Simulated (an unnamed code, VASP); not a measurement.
# W (111) in two plane-wave programs

One calculation is typed for both programs; each brings its own data sets. How far apart do they land? The cell is taken from a series of runs on this material, whose earlier steps may have relaxed, scaled, displaced or heated it; both programs get it as it stands.

Calculated with the unnamed code; plane waves, with VASP 6.6.1 beside it; PBE, spin-orbit coupling.

**1. Set-up**

The cell holds 11 atoms: 11 W. Cell: a = 4.469 Å, b = 4.469 Å, c = 27.122 Å, α = 90.0°, β = 90.0°, γ = 60.0°. Vacuum lies along c.

Structure file:

```xyz
11
Lattice="4.4689 0.0000 0.0000 2.2345 3.8702 0.0000 0.0000 0.0000 27.1221" Properties=species:S:1:pos:R:3
W     4.4689    2.5801    9.0000
W     4.4689    0.0000    9.9122
W     2.2345    1.2901   10.8244
W     4.4689    2.5801   11.7366
W     4.4689    0.0000   12.6489
W     2.2345    1.2901   13.5611
W     4.4689    2.5801   14.4733
W     4.4689    0.0000   15.3855
W     2.2345    1.2901   16.2977
W     4.4689    2.5801   17.2099
W     4.4689    0.0000   18.1221
```

**2. VASP: single point, PBE, spin-orbit coupling**

A single point takes one fixed geometry, so differences don't come from the geometry; what else differs is listed under the comparison.

Lines of VASP's logs that name or quote its potential files are left out.

File INCAR:

```
SYSTEM = W
PREC = Accurate
ENCUT = 520
EDIFF = 1E-06
NELM = 200
ISMEAR = -1
SIGMA = 0.1
LREAL = .FALSE.
ALGO = Normal
GGA = PE
LNONCOLLINEAR = .TRUE.
MAGMOM = 0 0 0 0 0 0 0 0 0 0 0 0 0 0 0 0 0 0 0 0 0 0 0 0 0 0 0 0 0 0 0 0 0
NBANDS = 88
GGA_COMPAT = .FALSE.
LASPH = .TRUE.
LSORBIT = .TRUE.
LMAXMIX = 4
LORBIT = 11
LWAVE = .FALSE.
LCHARG = .FALSE.
ISIF = 2
LDIPOL = .TRUE.
IDIPOL = 3
DIPOL = 0.5 0.5 0.5
LVHAR = .TRUE.
NELMDL = -8
KPAR = 2
```

File POSCAR:

```
W
1.0
    4.4689148571      0.0000000000      0.0000000000
    2.2344574285      3.8701937936      0.0000000000
    0.0000000000      0.0000000000     27.1221342532
W
11
Direct
    0.6666666666      0.6666666667      0.3318322930
    1.0000000000      0.0000000001      0.3654658344
    0.3333333333      0.3333333334      0.3990993758
    0.6666666666      0.6666666667      0.4327329172
    1.0000000000      0.0000000001      0.4663664586
    0.3333333333      0.3333333334      0.5000000000
    0.6666666666      0.6666666667      0.5336335414
    1.0000000000      0.0000000001      0.5672670828
    0.3333333333      0.3333333334      0.6009006242
    0.6666666666      0.6666666667      0.6345341656
    1.0000000000      0.0000000001      0.6681677070
```

File KPOINTS:

```
Automatic mesh
0
Gamma
11 11 1
0 0 0
```

The projector-augmented-wave data sets are W (PBE family, release 64).

On the command line:

```bash
> mpirun -np 2 vasp_ncl
```

Numbers of over 12 decimals in the logs are rounded to 6 here.

Log:

```text
[banner, memory and clock lines left out]
running    2 mpi-ranks, on    1 nodes
 distrk:  each k-point on    1 cores,    2 groups
 distr:  one band on    1 cores,    1 groups

 POSCAR found type information on POSCAR W
 POSCAR found :  1 types and      11 ions
 LDA part: xc-table for (Slater+PW92), standard interpolation
 POSCAR, INCAR and KPOINTS ok, starting setup
 FFT: planning ... GRIDC
 FFT: planning ... GRID_SOFT
 FFT: planning ... GRID
 WAVECAR not read
 entering main loop
       N       E                     dE             d eps       ncg     rms          rms(c)
DAV:   1     0.340397677127E+03    0.34040E+03   -0.24465E+04  2824   0.119E+03
DAV:   2    -0.938429610316E+02   -0.43424E+03   -0.40269E+03  3840   0.261E+02
DAV:   3    -0.143116390224E+03   -0.49273E+02   -0.47147E+02  3600   0.828E+01
DAV:   4    -0.146890516748E+03   -0.37741E+01   -0.36988E+01  4496   0.192E+01
DAV:   5    -0.147016247221E+03   -0.12573E+00   -0.12447E+00  4432   0.393E+00
DAV:   6    -0.147022766956E+03   -0.65197E-02   -0.64749E-02  4624   0.745E-01
DAV:   7    -0.147023098439E+03   -0.33148E-03   -0.32981E-03  4440   0.165E-01
DAV:   8    -0.147023122107E+03   -0.23668E-04   -0.23584E-04  4632   0.347E-02    0.613E+01
DAV:   9    -0.144961413380E+03    0.20617E+01   -0.64027E+01  4704   0.249E+01    0.346E+01
DAV:  10    -0.176062297100E+03   -0.31101E+02   -0.33934E+02  5088   0.856E+01    0.229E+01
DAV:  11    -0.145967900940E+03    0.30094E+02   -0.20210E+02  4976   0.548E+01    0.195E+01
DAV:  12    -0.138555828017E+03    0.74121E+01   -0.33594E+01  4640   0.269E+01    0.970E+00
DAV:  13    -0.137671832428E+03    0.88400E+00   -0.75359E+00  4600   0.952E+00    0.574E+00
DAV:  14    -0.137490076685E+03    0.18176E+00   -0.48874E-01  4600   0.259E+00    0.382E+00
[...]
DAV:  29    -0.137205290350E+03   -0.54206E-05   -0.51714E-07  2304   0.233E-03    0.109E-03
DAV:  30    -0.137205294468E+03   -0.41180E-05   -0.48413E-07  2280   0.140E-03    0.535E-04
DAV:  31    -0.137205297680E+03   -0.32120E-05   -0.13153E-07  2064   0.112E-03    0.523E-04
DAV:  32    -0.137205301051E+03   -0.33712E-05   -0.28929E-07  2192   0.954E-04    0.882E-04
DAV:  33    -0.137205304189E+03   -0.31381E-05   -0.91868E-08  1928   0.103E-03    0.393E-04
DAV:  34    -0.137205305664E+03   -0.14750E-05   -0.43346E-08  1872   0.567E-04    0.259E-04
DAV:  35    -0.137205306734E+03   -0.10694E-05   -0.40882E-08  1960   0.410E-04    0.202E-04
DAV:  36    -0.137205307574E+03   -0.83990E-06   -0.38419E-08  1944   0.326E-04
   1 F= -.13720531E+03 E0= -.13708295E+03  d E =-.244713E+00  mag=    -0.0000     0.0000     0.0000
```

From OUTCAR (step 2):

```text
ion  position               nearest neighbor table
   1  0.667  0.667  0.332-   2 2.74   2 2.74   4 2.74   2 2.74   3 3.16   3 3.16   3 3.16
   2  0.000  0.000  0.365-   3 2.74   1 2.74   1 2.74   5 2.74   3 2.74   3 2.74   1 2.74   4 3.16
                             4 3.16   4 3.16
   3  0.333  0.333  0.399-   2 2.74   4 2.74   6 2.74   4 2.74   2 2.74   4 2.74   2 2.74   5 3.16
                             1 3.16   1 3.16   5 3.16   1 3.16   5 3.16
   4  0.667  0.667  0.433-   3 2.74   5 2.74   5 2.74   1 2.74   7 2.74   3 2.74   3 2.74   5 2.74
                             6 3.16   2 3.16   2 3.16   6 3.16   6 3.16   2 3.16
   5  0.000  0.000  0.466-   6 2.74   4 2.74   4 2.74   2 2.74   8 2.74   6 2.74   6 2.74   4 2.74
                             3 3.16   7 3.16   7 3.16   3 3.16   3 3.16   7 3.16
   6  0.333  0.333  0.500-   5 2.74   7 2.74   3 2.74   9 2.74   7 2.74   5 2.74   7 2.74   5 2.74
                             8 3.16   4 3.16   4 3.16   8 3.16   4 3.16   8 3.16
   7  0.667  0.667  0.534-   6 2.74   8 2.74   8 2.74   4 2.74  10 2.74   6 2.74   6 2.74   8 2.74
                             9 3.16   5 3.16   5 3.16   9 3.16   9 3.16   5 3.16
   8  0.000  0.000  0.567-   9 2.74   7 2.74   7 2.74   5 2.74  11 2.74   9 2.74   9 2.74   7 2.74
                             6 3.16  10 3.16  10 3.16   6 3.16   6 3.16  10 3.16
   9  0.333  0.333  0.601-   8 2.74  10 2.74   6 2.74  10 2.74   8 2.74  10 2.74   8 2.74  11 3.16
                             7 3.16   7 3.16  11 3.16   7 3.16  11 3.16
  10  0.667  0.667  0.635-   9 2.74  11 2.74  11 2.74   7 2.74   9 2.74   9 2.74  11 2.74   8 3.16
                             8 3.16   8 3.16
  11  0.000  0.000  0.668-  10 2.74  10 2.74   8 2.74  10 2.74   9 3.16   9 3.16   9 3.16

  LATTYP: Found a hexagonal cell.
 ALAT       =     4.4689148571
 C/A-ratio  =     6.0690648895

 Subroutine GETGRP returns: Found 12 space group operations
 (whereof  6 operations were pure point group operations)

The static configuration has the point symmetry C_3v.
 The point group associated with its full space group is D_3d.

 Found     16 irreducible k-points:

   k-points           NKPTS =     16   k-points in BZ     NKDIM =     16   number of bands    NBANDS=     88

   dimension x,y,z NGX =    36 NGY =   36 NGZ =  210
   dimension x,y,z NGXF=    72 NGYF=   72 NGZF=  420

   ENCUT  =  520.0 eV  38.22 Ry    6.18 a.u.   8.31  8.31 50.43*2*pi/ulx,y,z

   NELECT =      66.0000    total number of electrons

 k-points in reciprocal lattice and weights: Automatic mesh
   0.00000000  0.00000000  0.00000000       0.008
   0.09090909 -0.00000000  0.00000000       0.050
   0.18181818  0.00000000  0.00000000       0.050
   0.27272727 -0.00000000  0.00000000       0.050
   0.36363636  0.00000000  0.00000000       0.050
   0.45454545  0.00000000  0.00000000       0.050
   0.18181818  0.09090909  0.00000000       0.050
   0.27272727  0.09090909  0.00000000       0.099
   0.36363636  0.09090909  0.00000000       0.099
[...]
-0.45454545  0.27272727  0.00000000       0.050
  -0.36363636  0.27272727  0.00000000       0.050

 dipolmoment           0.000000      0.000000      0.000000 electrons x Angstroem

 average (electrostatic) potential at core
       1 -45.1926       2 -44.9686       3 -45.3310       4 -45.2177       5 -45.2864
       6 -45.1641       7 -45.2864       8 -45.2177       9 -45.3310      10 -44.9686
      11 -45.1926

 E-fermi :   0.3852

 k-point     1 :       0.0000    0.0000    0.0000
  band No.  band energies     occupation
    ...
     62      -0.7428      0.99999
     63      -0.3460      0.99933
     64      -0.3460      0.99933
     65      -0.1877      0.99676
     66      -0.1877      0.99676
     67       0.5432      0.17079
     68       0.5432      0.17079
     69       0.9078      0.00535
     70       0.9078      0.00535
     71       1.8216      0.00000
    ...

 k-point     2 :       0.0909   -0.0000    0.0000
  band No.  band energies     occupation
    ...
     62      -0.6573      0.99997
     63      -0.3088      0.99903
     64      -0.3088      0.99903
     65      -0.1037      0.99253
     66      -0.1037      0.99253
     67       0.5797      0.12514
     68       0.5797      0.12514
     69       0.9306      0.00426
     70       0.9306      0.00426
     71       1.7743      0.00000
    ...

 k-point     3 :       0.1818    0.0000    0.0000
  band No.  band energies     occupation
    ...
     62      -0.4099      0.99965
     63      -0.1057      0.99267
     64      -0.1057      0.99267
     65       0.1208      0.93368
     66       0.1208      0.93368
     67       0.7056      0.03903
     68       0.7056      0.03903
     69       0.9318      0.00421
     70       0.9318      0.00421
     71       1.5000      0.00001
    ...

  Total       -9.9494643     -9.9494643     -9.2871517      0.0000000      0.0000000      0.0000000
  in kB      -33.9822107    -33.9822107    -31.7200942      0.0000000      0.0000000      0.0000000
  external PRESSURE =     -33.2281718 kB  Pullay stress =       0.0000000 kB

  energy-cutoff  :      520.00
  volume of cell :      469.09
      direct lattice vectors                 reciprocal lattice vectors
     4.468914857  0.000000000  0.000000000     0.223767969 -0.129192497  0.000000000
     2.234457428  3.870193794  0.000000000     0.000000000  0.258384994  0.000000000
     0.000000000  0.000000000 27.122134253     0.000000000  0.000000000  0.036870255

 POSITION                                       TOTAL-FORCE (eV/Angst)
 -----------------------------------------------------------------------------------
      4.46891      2.58013      9.00000         0.000000     -0.000000      2.458437
      0.00000      0.00000      9.91221        -0.000000     -0.000000     -0.001681
      2.23446      1.29006     10.82443         0.000000     -0.000000     -1.408787
      4.46891      2.58013     11.73664         0.000000      0.000000     -1.295398
      0.00000      0.00000     12.64885        -0.000000      0.000000     -0.439951
      2.23446      1.29006     13.56107         0.000000     -0.000000     -0.000000
      4.46891      2.58013     14.47328         0.000000     -0.000000      0.439951
      0.00000      0.00000     15.38549        -0.000000     -0.000000      1.295398
      2.23446      1.29006     16.29771        -0.000000      0.000000      1.408787
      4.46891      2.58013     17.20992         0.000000      0.000000      0.001681
      0.00000      0.00000     18.12213         0.000000     -0.000000     -2.458437
 -----------------------------------------------------------------------------------
    total drift:                                0.000000     -0.000000      0.000000

  FREE ENERGIE OF THE ION-ELECTRON SYSTEM (eV)
  ---------------------------------------------------
  free  energy   TOTEN  =      -137.2053075736 eV

  energy  without entropy=     -136.9605944011  energy(sigma->0) =     -137.08295099

 vacuum level on the upper side and lower side of the slab         4.384         4.384

 Spin-Orbit-Coupling matrix elements
 Ion:    1  E_soc:     -0.4695626
 Ion:    2  E_soc:     -0.4676380
 Ion:    3  E_soc:     -0.4717841
 Ion:    4  E_soc:     -0.4552275
 Ion:    5  E_soc:     -0.4490660
 Ion:    6  E_soc:     -0.4593972
 Ion:    7  E_soc:     -0.4490660
 Ion:    8  E_soc:     -0.4552275
 Ion:    9  E_soc:     -0.4717841
 Ion:   10  E_soc:     -0.4676380
 Ion:   11  E_soc:     -0.4695626

 total charge
# of ion       s       p       d       tot
------------------------------------------
    1        0.643   0.342   3.969   4.954
    2        0.699   0.625   4.066   5.390
    3        0.664   0.654   4.063   5.382
    4        0.676   0.717   4.159   5.552
    5        0.683   0.735   4.146   5.564
    6        0.676   0.734   4.172   5.582
    7        0.683   0.735   4.146   5.564
    8        0.676   0.717   4.159   5.552
    9        0.664   0.654   4.063   5.382
   10        0.699   0.625   4.066   5.390
   11        0.643   0.342   3.969   4.954
--------------------------------------------------
tot          7.406   6.879  44.980  59.265

 magnetization (x)
# of ion       s       p       d       tot
------------------------------------------
    1        0.000   0.000   0.000   0.000
    2       -0.000  -0.000   0.000  -0.000
    3        0.000   0.000   0.000   0.000
    4       -0.000  -0.000   0.000   0.000
    5        0.000   0.000   0.000   0.000
    6        0.000   0.000   0.000   0.000
    7        0.000   0.000   0.000   0.000
    8       -0.000   0.000   0.000   0.000
    9        0.000   0.000   0.000   0.000
   10       -0.000   0.000   0.000  -0.000
   11        0.000   0.000   0.000   0.000
--------------------------------------------------
tot         -0.000  -0.000   0.000   0.000

 magnetization (y)
# of ion       s       p       d       tot
------------------------------------------
    1       -0.000  -0.000   0.000  -0.000
    2        0.000   0.000   0.000   0.000
    3        0.000   0.000   0.000   0.000
    4        0.000   0.000   0.000   0.000
    5       -0.000  -0.000   0.000  -0.000
    6        0.000  -0.000   0.000   0.000
    7       -0.000  -0.000   0.000  -0.000
    8        0.000   0.000   0.000   0.000
    9       -0.000   0.000   0.000  -0.000
   10        0.000   0.000   0.000   0.000
   11        0.000   0.000   0.000   0.000
--------------------------------------------------
tot         -0.000   0.000   0.000  -0.000

 magnetization (z)
# of ion       s       p       d       tot
------------------------------------------
    1        0.000   0.000   0.000   0.000
    2        0.000  -0.000   0.000   0.000
    3        0.000  -0.000   0.000   0.000
    4       -0.000  -0.000   0.000  -0.000
    5        0.000   0.000   0.000   0.000
    6        0.000  -0.000   0.000  -0.000
    7        0.000  -0.000   0.000   0.000
    8        0.000  -0.000   0.000   0.000
    9        0.000  -0.000   0.000   0.000
   10        0.000  -0.000   0.000  -0.000
   11       -0.000   0.000   0.000   0.000
--------------------------------------------------
tot          0.000   0.000   0.000   0.000

[... 3 further parts left out ...]
```

(Continued in part 2 of 2.)

[Lines on the potential files, build, host, timing and source positions are cut from VASP's logs without a mark.]

[Logs are printed without paths, hosts, clocks, repeated set-up lines and the standing remarks that a program may print on its own settings, such as how far it seeks lower states.]

[Hosts, paths, dates, database ids (printed as entryN), source tags and the programs' standing remarks are cut or masked in the printed files.]

[VASP runs that did not converge can be left out without a line of their own.]
